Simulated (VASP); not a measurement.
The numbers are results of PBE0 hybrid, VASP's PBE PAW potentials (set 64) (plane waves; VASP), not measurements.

The input files of a VASP run:

**INCAR**
```
AEXX = 0.25
GGA = PE
EDIFF = 1E-6   # SCF stop (eV)
ISIF = 2
LASPH = .TRUE.   # aspherical one-centre terms
LWAVE = .FALSE.
ENCUT = 520
PRECFOCK = Fast
SIGMA = 0.05   # width (eV)
HFRCUT = -1
ISYM = 3
LMAXMIX = 4
LHFCALC = .TRUE.
ALGO = Normal   # blocked Davidson
SYSTEM = YN
LCHARG = .FALSE.
PREC = Accurate
LREAL = .FALSE.   # projection in real space or not
ISMEAR = 0
NELM = 60
```

KPOINTS:
```
Automatic mesh
0
Gamma
8 8 8
0 0 0
```

POSCAR:
```
YN
1
    0.0000000000     2.3765447590     2.3765447590
    2.3765447590     0.0000000000     2.3765447590
    2.3765447590     2.3765447590     0.0000000000
Y N
1 1
Direct
  0.0000000000   0.0000000000   0.0000000000
  0.5000000000   0.5000000000   0.5000000000
```

POTCAR, in this order: Y_sv N (PBE.64 set). Program: vasp_std. Read from the step before: WAVECAR.

The run wrote:

OUTCAR:
```
 ion  position               nearest neighbor table
   1  0.000  0.000  0.000-   2 2.38   2 2.38   2 2.38   2 2.38   2 2.38   2 2.38
   2  0.500  0.500  0.500-   1 2.38   1 2.38   1 2.38   1 2.38   1 2.38   1 2.38
  LATTYP: Found a face centered cubic cell.
 ALAT       =     4.7530895180
 Subroutine PRICEL returns:
 Original cell was already a primitive cell.
 Subroutine GETGRP returns: Found 48 space group operations
The static configuration has the point symmetry O_h .
The dynamic configuration has the point symmetry O_h .
 Subroutine INISYM returns: Found 48 space group operations
 Subroutine IBZKPT returns following result:
 Found     29 irreducible k-points:

 Following reciprocal coordinates:
            Coordinates               Weight
  0.000000  0.000000  0.000000      1.000000
  0.125000  0.000000  0.000000      8.000000
  0.250000  0.000000  0.000000      8.000000
  0.375000  0.000000  0.000000      8.000000
  0.500000  0.000000  0.000000      4.000000
  0.125000  0.125000  0.000000      6.000000
  0.250000  0.125000  0.000000     24.000000
  0.375000  0.125000  0.000000     24.000000
  0.500000  0.125000  0.000000     24.000000
...
```

File OSZICAR:
```
       N       E                     dE             d eps       ncg     rms          rms(c)
DAV:   1    -0.226075236619E+02   -0.22608E+02   -0.38143E-01   708   0.567E+00    0.169E+00
DAV:   2    -0.226115894425E+02   -0.40658E-02   -0.24130E-02   828   0.168E+00    0.147E+00
DAV:   3    -0.226093906869E+02    0.21988E-02   -0.87195E-03   808   0.819E-01    0.130E+00
DAV:   4    -0.226092319052E+02    0.15878E-03   -0.13140E-03   996   0.306E-01    0.874E-01
DAV:   5    -0.226089908015E+02    0.24110E-03   -0.41686E-04   800   0.161E-01    0.479E-01
DAV:   6    -0.226089686841E+02    0.22117E-04   -0.88918E-05   812   0.776E-02    0.261E-01
DAV:   7    -0.226089529679E+02    0.15716E-04   -0.11168E-05  1044   0.328E-02    0.160E-01
DAV:   8    -0.226089499025E+02    0.30654E-05   -0.61477E-06   964   0.213E-02    0.103E-01
DAV:   9    -0.226089495451E+02    0.35737E-06   -0.12214E-06   524   0.123E-02
   1 F= -.22608950E+02 E0= -.22608950E+02  d E =-.996072E-22
```

OUTCAR:
```
------------------------ aborting loop because EDIFF is reached ----------------------------------------
  FORCE on cell =-STRESS in cart. coord.  units (eV):
  Direction    XX          YY          ZZ          XY          YZ          ZX
  --------------------------------------------------------------------------------------
  Total        2.6767595      2.6767595      2.6767595     -0.0000000      0.0000000     -0.0000000
  in kB      159.7540726    159.7540726    159.7540726     -0.0000000      0.0000000     -0.0000000
  external PRESSURE =     159.7540726 kB  Pullay stress =       0.0000000 kB
  volume of cell :       26.85
      direct lattice vectors                 reciprocal lattice vectors
     0.000000000  2.376544759  2.376544759    -0.210389473  0.210389473  0.210389473
     2.376544759  0.000000000  2.376544759     0.210389473 -0.210389473  0.210389473
     2.376544759  2.376544759  0.000000000     0.210389473  0.210389473 -0.210389473
 POSITION                                       TOTAL-FORCE (eV/Angst)
 -----------------------------------------------------------------------------------
      0.00000      0.00000      0.00000        -0.000000     -0.000000     -0.000000
      2.37654      2.37654      2.37654         0.000000      0.000000      0.000000
 -----------------------------------------------------------------------------------
    total drift:                                0.000000      0.000000      0.000000
  FREE ENERGIE OF THE ION-ELECTRON SYSTEM (eV)
  ---------------------------------------------------
  free  energy   TOTEN  =       -22.6089495451 eV

  energy  without entropy=      -22.6089495451  energy(sigma->0) =      -22.60894955

  exchange ACFDT corr.  =         0.00000000  see jH, gK, PRB 81, 115126
```
(Selected blocks of OUTCAR.)

The compound is YN in the rock salt structure. This cell is one point of a volume scan, at 0.91 of the reference volume. The cell's shape comes from a PBE relaxation.
